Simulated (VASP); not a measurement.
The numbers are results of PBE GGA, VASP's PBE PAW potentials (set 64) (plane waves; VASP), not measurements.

Input for VASP

### INCAR
```
ALGO  =  Normal
IDIPOL  =  3
SIGMA  =  0.05   # width (eV)
LDIPOL  =  .TRUE.
NELM  =  100
NELMIN  =  4
EDIFFG  =  -0.03   # ionic stop
PREC  =  Normal
ISIF  =  2   # forces and stress, cell fixed
ENCUT  =  450   # plane-wave cut-off (eV)
IBRION  =  2
LREAL  =  Auto   # projection in real space or not
LMAXMIX  =  4   # l cut-off of mixed one-centre charges
DIPOL  =  0.5 0.5 0.5
ISMEAR  =  0   # Gaussian
LWAVE  =  .TRUE.
LASPH  =  .TRUE.   # aspherical one-centre terms
GGA  =  PE
SYSTEM  =  Ge(100) with 4 Br
SYMPREC  =  1E-4
EDIFF  =  1E-5   # SCF stop (eV)
LCHARG  =  .FALSE.
NSW  =  120   # most ionic steps
```

### KPOINTS
```
Automatic mesh
0
Gamma
4 4 1
0 0 0
```

POSCAR:
```
Ge(100) with 4 Br
1
    8.1458700000     0.0000000000     0.0000000000
    0.0000000000     8.1458700000     0.0000000000
    0.0000000000     0.0000000000    28.2402000000
Ge H Br
32 8 4
Direct
  0.0000000000   0.0000000000   0.2998628588
  0.2500000000   0.0000000000   0.3496737802
  0.2500000000   0.2479254415   0.4013463440
  0.0000000000   0.2466811535   0.4530913027
  0.0000000000   0.0000000000   0.5067792033
  0.2500000000   0.0000000000   0.5592050541
  0.2500000000   0.2599648604   0.6083145245
  0.0000000000   0.3411287431   0.6540053013
  0.0000000000   0.5000000000   0.3004021361
  0.2500000000   0.5000000000   0.3503995123
  0.2500000000   0.7520745585   0.4013463440
  0.0000000000   0.7533188465   0.4530913027
  0.0000000000   0.5000000000   0.5027599087
  0.2500000000   0.5000000000   0.5528763625
  0.2500000000   0.7400351396   0.6083145245
  0.0000000000   0.6588712569   0.6540053013
  0.5000000000   0.0000000000   0.2998628588
  0.7500000000   0.0000000000   0.3496737802
  0.7500000000   0.2479254415   0.4013463440
  0.5000000000   0.2466811535   0.4530913027
  0.5000000000   0.0000000000   0.5067792033
  0.7500000000   0.0000000000   0.5592050541
  0.7500000000   0.2599648604   0.6083145245
  0.5000000000   0.3411287431   0.6540053013
  0.5000000000   0.5000000000   0.3004021361
  0.7500000000   0.5000000000   0.3503995123
  0.7500000000   0.7520745585   0.4013463440
  0.5000000000   0.7533188465   0.4530913027
  0.5000000000   0.5000000000   0.5027599087
  0.7500000000   0.5000000000   0.5528763625
  0.7500000000   0.7400351396   0.6083145245
  0.5000000000   0.6588712569   0.6540053013
  0.0000000000   0.1508582002   0.2663676018
  0.0000000000   0.8491417998   0.2663676018
  0.0000000000   0.6504444520   0.2667711304
  0.0000000000   0.3495555480   0.2667711304
  0.5000000000   0.1508582002   0.2663676018
  0.5000000000   0.8491417998   0.2663676018
  0.5000000000   0.6504444520   0.2667711304
  0.5000000000   0.3495555480   0.2667711304
  0.0000000000   0.2449900675   0.7318713873
  0.0000000000   0.7550099325   0.7318713873
  0.5000000000   0.2449900675   0.7318713873
  0.5000000000   0.7550099325   0.7318713873
```

POTCAR, in this order: Ge H Br (PBE.64 set). Program: vasp_std.

The run wrote:

**OUTCAR**
```
 ion  position               nearest neighbor table
   1  0.000  0.000  0.300-  33 1.55  34 1.55   2 2.48  18 2.48
   2  0.250  0.000  0.350-   1 2.48  17 2.48  11 2.49   3 2.49
   3  0.250  0.248  0.401-   2 2.49   4 2.51  20 2.51  10 2.51
   4  0.000  0.247  0.453-  13 2.50   3 2.51  19 2.51   5 2.52
   5  0.000  0.000  0.507-   4 2.52  12 2.52   6 2.52  22 2.52
   6  0.250  0.000  0.559-   5 2.52  21 2.52  15 2.53   7 2.53
   7  0.250  0.260  0.608-   8 2.50  24 2.50  14 2.50   6 2.53
   8  0.000  0.341  0.654-  41 2.33  23 2.50   7 2.50  16 2.59
   9  0.000  0.500  0.300-  35 1.55  36 1.55  10 2.48  26 2.48
  10  0.250  0.500  0.350-   9 2.48  25 2.48  11 2.51   3 2.51
  11  0.250  0.752  0.401-   2 2.49  12 2.51  28 2.51  10 2.51
  12  0.000  0.753  0.453-  13 2.50  11 2.51  27 2.51   5 2.52
  13  0.000  0.500  0.503-  14 2.48  30 2.48   4 2.50  12 2.50
  14  0.250  0.500  0.553-  13 2.48  29 2.48  15 2.50   7 2.50
  15  0.250  0.740  0.608-  16 2.50  32 2.50  14 2.50   6 2.53
  16  0.000  0.659  0.654-  42 2.33  31 2.50  15 2.50   8 2.59
  17  0.500  0.000  0.300-  37 1.55  38 1.55   2 2.48  18 2.48
  18  0.750  0.000  0.350-   1 2.48  17 2.48  19 2.49  27 2.49
  19  0.750  0.248  0.401-  18 2.49   4 2.51  20 2.51  26 2.51
  20  0.500  0.247  0.453-  29 2.50  19 2.51   3 2.51  21 2.52
  21  0.500  0.000  0.507-  20 2.52  28 2.52  22 2.52   6 2.52
  22  0.750  0.000  0.559-   5 2.52  21 2.52  23 2.53  31 2.53
  23  0.750  0.260  0.608-   8 2.50  24 2.50  30 2.50  22 2.53
  24  0.500  0.341  0.654-  43 2.33  23 2.50   7 2.50  32 2.59
...
```

OSZICAR:
```
...
       N       E                     dE             d eps       ncg     rms          rms(c)
DAV:   1    -0.177343726846E+03   -0.10255E-04   -0.26185E-03  1891   0.122E-01    0.268E-02
DAV:   2    -0.177343740998E+03   -0.14152E-04   -0.15673E-04  2266   0.271E-02    0.131E-02
DAV:   3    -0.177343740528E+03    0.47055E-06   -0.20912E-06   946   0.455E-03    0.106E-02
DAV:   4    -0.177343740257E+03    0.27072E-06   -0.24484E-06   945   0.417E-03
  20 F= -.17734374E+03 E0= -.17734374E+03  d E =-.668440E-03
       N       E                     dE             d eps       ncg     rms          rms(c)
DAV:   1    -0.177344060324E+03   -0.31980E-03   -0.17610E-02  1891   0.324E-01    0.660E-02
DAV:   2    -0.177344148925E+03   -0.88601E-04   -0.10045E-03  2348   0.694E-02    0.273E-02
DAV:   3    -0.177344146092E+03    0.28325E-05   -0.21397E-05  1737   0.133E-02    0.233E-02
DAV:   4    -0.177344144394E+03    0.16981E-05   -0.94500E-06  1120   0.776E-03
  21 F= -.17734414E+03 E0= -.17734414E+03  d E =-.404137E-03
       N       E                     dE             d eps       ncg     rms          rms(c)
DAV:   1    -0.177344228043E+03   -0.81950E-04   -0.12223E-02  1891   0.270E-01    0.558E-02
DAV:   2    -0.177344289426E+03   -0.61383E-04   -0.70458E-04  2372   0.581E-02    0.207E-02
DAV:   3    -0.177344287600E+03    0.18263E-05   -0.16576E-05  1457   0.118E-02    0.176E-02
DAV:   4    -0.177344286722E+03    0.87795E-06   -0.74703E-06  1113   0.700E-03
  22 F= -.17734429E+03 E0= -.17734429E+03  d E =-.546465E-03
       N       E                     dE             d eps       ncg     rms          rms(c)
DAV:   1    -0.177344299778E+03   -0.12178E-04   -0.16924E-03  1892   0.101E-01    0.216E-02
DAV:   2    -0.177344308667E+03   -0.88890E-05   -0.10015E-04  2323   0.220E-02    0.679E-03
DAV:   3    -0.177344308580E+03    0.86792E-07   -0.28432E-06  1089   0.492E-03    0.565E-03
DAV:   4    -0.177344308571E+03    0.83901E-08   -0.10297E-06   952   0.272E-03
  23 F= -.17734431E+03 E0= -.17734431E+03  d E =-.568315E-03
       N       E                     dE             d eps       ncg     rms          rms(c)
DAV:   1    -0.177344490567E+03   -0.18199E-03   -0.34317E-03  1892   0.140E-01    0.231E-02
DAV:   2    -0.177344510925E+03   -0.20359E-04   -0.22867E-04  2300   0.344E-02    0.112E-02
DAV:   3    -0.177344510572E+03    0.35318E-06   -0.58673E-06  1141   0.716E-03    0.896E-03
DAV:   4    -0.177344510309E+03    0.26310E-06   -0.24086E-06  1002   0.451E-03
  24 F= -.17734451E+03 E0= -.17734451E+03  d E =-.201738E-03
       N       E                     dE             d eps       ncg     rms          rms(c)
DAV:   1    -0.177344512698E+03   -0.21254E-05   -0.20893E-05  1278   0.116E-02    0.232E-03
DAV:   2    -0.177344512945E+03   -0.24787E-06   -0.22440E-06   972   0.400E-03    0.188E-03
DAV:   3    -0.177344513080E+03   -0.13486E-06   -0.66716E-07   972   0.209E-03    0.766E-04
DAV:   4    -0.177344513123E+03   -0.42216E-07   -0.19907E-07   972   0.117E-03
  25 F= -.17734451E+03 E0= -.17734451E+03  d E =-.204551E-03
       N       E                     dE             d eps       ncg     rms          rms(c)
DAV:   1    -0.177344684155E+03   -0.17108E-03   -0.24960E-03  1955   0.126E-01    0.178E-02
DAV:   2    -0.177344698920E+03   -0.14765E-04   -0.17164E-04  2364   0.282E-02    0.813E-03
DAV:   3    -0.177344698877E+03    0.43114E-07   -0.41976E-06  1172   0.584E-03    0.664E-03
DAV:   4    -0.177344698864E+03    0.12601E-07   -0.16578E-06  1031   0.338E-03
  26 F= -.17734470E+03 E0= -.17734470E+03  d E =-.185742E-03
       N       E                     dE             d eps       ncg     rms          rms(c)
DAV:   1    -0.177344778958E+03   -0.80081E-04   -0.32572E-03  1956   0.144E-01    0.209E-02
DAV:   2    -0.177344798223E+03   -0.19265E-04   -0.22803E-04  2388   0.325E-02    0.880E-03
DAV:   3    -0.177344798297E+03   -0.74369E-07   -0.65958E-06  1207   0.708E-03    0.714E-03
DAV:   4    -0.177344798285E+03    0.12070E-07   -0.18542E-06  1081   0.357E-03
  27 F= -.17734480E+03 E0= -.17734480E+03  d E =-.285162E-03
       N       E                     dE             d eps       ncg     rms          rms(c)
DAV:   1    -0.177344963898E+03   -0.16560E-03   -0.32726E-03  1940   0.143E-01    0.218E-02
DAV:   2    -0.177344985438E+03   -0.21540E-04   -0.25397E-04  2340   0.346E-02    0.899E-03
DAV:   3    -0.177344985320E+03    0.11820E-06   -0.62864E-06  1188   0.710E-03    0.703E-03
DAV:   4    -0.177344985325E+03   -0.48394E-08   -0.25648E-06  1077   0.422E-03
  28 F= -.17734499E+03 E0= -.17734499E+03  d E =-.187040E-03
       N       E                     dE             d eps       ncg     rms          rms(c)
DAV:   1    -0.177344997432E+03   -0.12112E-04   -0.53673E-04  1973   0.583E-02    0.930E-03
DAV:   2    -0.177345001047E+03   -0.36154E-05   -0.41431E-05  1860   0.142E-02    0.337E-03
DAV:   3    -0.177345001342E+03   -0.29411E-06   -0.25360E-06  1054   0.401E-03    0.243E-03
DAV:   4    -0.177345001441E+03   -0.99376E-07   -0.61696E-07   969   0.200E-03
  29 F= -.17734500E+03 E0= -.17734500E+03  d E =-.203156E-03
       N       E                     dE             d eps       ncg     rms          rms(c)
DAV:   1    -0.177345121731E+03   -0.12039E-03   -0.14372E-03  1898   0.924E-02    0.151E-02
DAV:   2    -0.177345130317E+03   -0.85860E-05   -0.97726E-05  2291   0.210E-02    0.636E-03
DAV:   3    -0.177345130220E+03    0.97805E-07   -0.22304E-06  1092   0.434E-03    0.508E-03
DAV:   4    -0.177345130205E+03    0.14617E-07   -0.12107E-06   969   0.301E-03
  30 F= -.17734513E+03 E0= -.17734513E+03  d E =-.128764E-03
       N       E                     dE             d eps       ncg     rms          rms(c)
DAV:   1    -0.177345208298E+03   -0.78079E-04   -0.18914E-03  1898   0.106E-01    0.178E-02
DAV:   2    -0.177345219766E+03   -0.11468E-04   -0.13181E-04  2348   0.244E-02    0.716E-03
DAV:   3    -0.177345219574E+03    0.19275E-06   -0.29469E-06  1158   0.506E-03    0.569E-03
DAV:   4    -0.177345219544E+03    0.30063E-07   -0.16724E-06  1005   0.342E-03
  31 F= -.17734522E+03 E0= -.17734522E+03  d E =-.218103E-03
       N       E                     dE             d eps       ncg     rms          rms(c)
DAV:   1    -0.177345144784E+03    0.74789E-04   -0.75630E-03  1898   0.212E-01    0.351E-02
DAV:   2    -0.177345189162E+03   -0.44378E-04   -0.51963E-04  2307   0.485E-02    0.147E-02
DAV:   3    -0.177345188313E+03    0.84936E-06   -0.12764E-05  1433   0.995E-03    0.118E-02
DAV:   4    -0.177345187888E+03    0.42496E-06   -0.57333E-06  1168   0.635E-03
  32 F= -.17734519E+03 E0= -.17734519E+03  d E =-.186447E-03
       N       E                     dE             d eps       ncg     rms          rms(c)
DAV:   1    -0.177345244949E+03   -0.56635E-04   -0.29815E-03  1898   0.133E-01    0.202E-02
DAV:   2    -0.177345261235E+03   -0.16286E-04   -0.19623E-04  2315   0.299E-02    0.111E-02
DAV:   3    -0.177345260633E+03    0.60163E-06   -0.38956E-06  1058   0.572E-03    0.888E-03
DAV:   4    -0.177345260240E+03    0.39366E-06   -0.29867E-06   969   0.479E-03
  33 F= -.17734526E+03 E0= -.17734526E+03  d E =-.258799E-03
       N       E                     dE             d eps       ncg     rms          rms(c)
DAV:   1    -0.177345322932E+03   -0.62298E-04   -0.26498E-04  1971   0.390E-02    0.745E-03
DAV:   2    -0.177345324655E+03   -0.17230E-05   -0.20817E-05  1411   0.105E-02    0.331E-03
DAV:   3    -0.177345324684E+03   -0.29674E-07   -0.12304E-06   988   0.293E-03    0.253E-03
DAV:   4    -0.177345324649E+03    0.35396E-07   -0.35501E-07   948   0.160E-03
  34 F= -.17734532E+03 E0= -.17734532E+03  d E =-.644094E-04
```

### OUTCAR
```
------------------------ aborting loop because EDIFF is reached ----------------------------------------
  FORCE on cell =-STRESS in cart. coord.  units (eV):
  Direction    XX          YY          ZZ          XY          YZ          ZX
  --------------------------------------------------------------------------------------
  Total        3.9114970      7.8402466     -1.4818686      0.0000000      0.0000000      0.0000000
  in kB        3.3443434      6.7034379     -1.2670027      0.0000000      0.0000000      0.0000000
  external PRESSURE =       2.9269262 kB  Pullay stress =       0.0000000 kB
  volume of cell :     1873.88
      direct lattice vectors                 reciprocal lattice vectors
     8.145870000  0.000000000  0.000000000     0.122761596  0.000000000  0.000000000
     0.000000000  8.145870000  0.000000000     0.000000000  0.122761596  0.000000000
     0.000000000  0.000000000 28.240200000     0.000000000  0.000000000  0.035410514
 POSITION                                       TOTAL-FORCE (eV/Angst)
 -----------------------------------------------------------------------------------
      8.14587      0.00000      8.46848         0.000000     -0.000000      0.009318
      2.03647      0.00000      9.87607         0.000000     -0.000000     -0.012397
      2.03647      2.00545     11.35075         0.000000     -0.009691      0.004534
      0.00000      1.99532     12.79717         0.000000     -0.001741      0.004485
      0.00000      0.00000     14.33932         0.000000     -0.000000     -0.013715
      2.03647      0.00000     15.82178         0.000000     -0.000000      0.002237
      2.03647      2.13292     17.15957         0.000000     -0.001275     -0.008005
      0.00000      2.78921     18.44077        -0.000000      0.005848      0.004347
      0.00000      4.07294      8.51226         0.000000     -0.000000      0.000096
      2.03647      4.07294      9.93358         0.000000     -0.000000      0.009758
      2.03647      6.14042     11.35075         0.000000      0.009691      0.004534
      0.00000      6.15055     12.79717         0.000000      0.001741      0.004485
      0.00000      4.07294     14.15876         0.000000     -0.000000     -0.022677
      2.03647      4.07294     15.57167         0.000000     -0.000000      0.012472
      2.03647      6.01295     17.15957         0.000000      0.001275     -0.008005
      0.00000      5.35666     18.44077         0.000000     -0.005848      0.004347
      4.07294      0.00000      8.46848         0.000000     -0.000000      0.009318
      6.10940      0.00000      9.87607         0.000000     -0.000000     -0.012397
      6.10940      2.00545     11.35075         0.000000     -0.009691      0.004534
      4.07294      1.99532     12.79717         0.000000     -0.001741      0.004485
      4.07294      0.00000     14.33932         0.000000     -0.000000     -0.013715
      6.10940      0.00000     15.82178         0.000000     -0.000000      0.002237
      6.10940      2.13292     17.15957         0.000000     -0.001275     -0.008005
      4.07294      2.78921     18.44077        -0.000000      0.005848      0.004347
      4.07294      4.07294      8.51226         0.000000     -0.000000      0.000096
      6.10940      4.07294      9.93358         0.000000     -0.000000      0.009758
      6.10940      6.14042     11.35075         0.000000      0.009691      0.004534
      4.07294      6.15055     12.79717         0.000000      0.001741      0.004485
      4.07294      4.07294     14.15876         0.000000     -0.000000     -0.022677
      6.10940      4.07294     15.57167         0.000000     -0.000000      0.012472
      6.10940      6.01295     17.15957         0.000000      0.001275     -0.008005
      4.07294      5.35666     18.44077         0.000000     -0.005848      0.004347
      0.00000      1.22655      7.51756        -0.000000     -0.001733      0.002095
      0.00000      6.91932      7.51756         0.000000      0.001733      0.002095
      0.00000      5.30220      7.56688         0.000000      0.004552      0.003162
      0.00000      2.84367      7.56688         0.000000     -0.004552      0.003162
      4.07294      1.22655      7.51756        -0.000000     -0.001733      0.002095
      4.07294      6.91932      7.51756         0.000000      0.001733      0.002095
      4.07294      5.30220      7.56688         0.000000      0.004552      0.003162
      4.07294      2.84367      7.56688        -0.000000     -0.004552      0.003162
      0.00000      2.01626     20.64655         0.000000      0.002601     -0.003164
      0.00000      6.12961     20.64655         0.000000     -0.002601     -0.003164
      4.07294      2.01626     20.64655         0.000000      0.002601     -0.003164
      4.07294      6.12961     20.64655         0.000000     -0.002601     -0.003164
 -----------------------------------------------------------------------------------
    total drift:                                0.000000     -0.000000     -0.130558
  FREE ENERGIE OF THE ION-ELECTRON SYSTEM (eV)
  ---------------------------------------------------
  free  energy   TOTEN  =      -177.3453246490 eV

  energy  without entropy=     -177.3453246490  energy(sigma->0) =     -177.34532465

 reached required accuracy - stopping structural energy minimisation
```
(Selected blocks of OUTCAR.)

### CONTCAR
```
Ge(100) with 4 Br
   1.00000000000000
     8.1458700000000004    0.0000000000000000    0.0000000000000000
     0.0000000000000000    8.1458700000000004    0.0000000000000000
     0.0000000000000000    0.0000000000000000   28.2402000000000015
  Ge              H               Br
    32     8     4
Direct
     1.0000000000000000    0.0000000000000000    0.2998731915656364
     0.2500000000000000    0.0000000000000000    0.3497165485144670
     0.2500000000000000    0.2461919313139740    0.4019358318026917
     0.0000000000000000    0.2449488538257464    0.4531543092979526
     0.0000000000000000    0.0000000000000000    0.5077625312879055
     0.2500000000000000    0.0000000000000000    0.5602574729722143
     0.2500000000000000    0.2618407401183877    0.6076290975747960
     0.0000000000000000    0.3424079930304220    0.6529971202117688
     0.0000000000000000    0.5000000000000000    0.3014234429233043
     0.2500000000000000    0.5000000000000000    0.3517530142375487
     0.2500000000000000    0.7538080686860259    0.4019358318026917
     0.0000000000000000    0.7550511461742532    0.4531543092979526
     0.0000000000000000    0.5000000000000000    0.5013689535600310
     0.2500000000000000    0.5000000000000000    0.5514008635904045
     0.2500000000000000    0.7381592598816125    0.6076290975747960
     0.0000000000000000    0.6575920069695782    0.6529971202117688
     0.5000000000000000    0.0000000000000000    0.2998731915656364
     0.7500000000000000    0.0000000000000000    0.3497165485144670
     0.7500000000000000    0.2461919313139740    0.4019358318026917
     0.5000000000000000    0.2449488538257464    0.4531543092979526
     0.5000000000000000    0.0000000000000000    0.5077625312879055
     0.7500000000000000    0.0000000000000000    0.5602574729722143
     0.7500000000000000    0.2618407401183877    0.6076290975747960
     0.5000000000000000    0.3424079930304220    0.6529971202117688
     0.5000000000000000    0.5000000000000000    0.3014234429233043
     0.7500000000000000    0.5000000000000000    0.3517530142375487
     0.7500000000000000    0.7538080686860259    0.4019358318026917
     0.5000000000000000    0.7550511461742532    0.4531543092979526
     0.5000000000000000    0.5000000000000000    0.5013689535600310
     0.7500000000000000    0.5000000000000000    0.5514008635904045
     0.7500000000000000    0.7381592598816125    0.6076290975747960
     0.5000000000000000    0.6575920069695782    0.6529971202117688
     0.0000000000000000    0.1505737272653063    0.2662005320487720
     0.0000000000000000    0.8494262727346937    0.2662005320487720
     0.0000000000000000    0.6509059255178340    0.2679472316631425
     0.0000000000000000    0.3490940744821661    0.2679472316631425
     0.5000000000000000    0.1505737272653063    0.2662005320487720
     0.5000000000000000    0.8494262727346937    0.2662005320487720
     0.5000000000000000    0.6509059255178340    0.2679472316631425
     0.5000000000000000    0.3490940744821661    0.2679472316631425
     0.0000000000000000    0.2475198626458115    0.7311048680751268
     0.0000000000000000    0.7524801373541886    0.7311048680751268
     0.5000000000000000    0.2475198626458115    0.7311048680751268
     0.5000000000000000    0.7524801373541886    0.7311048680751268
```

The cell is a thin slab with vacuum, built from Ge (diamond).
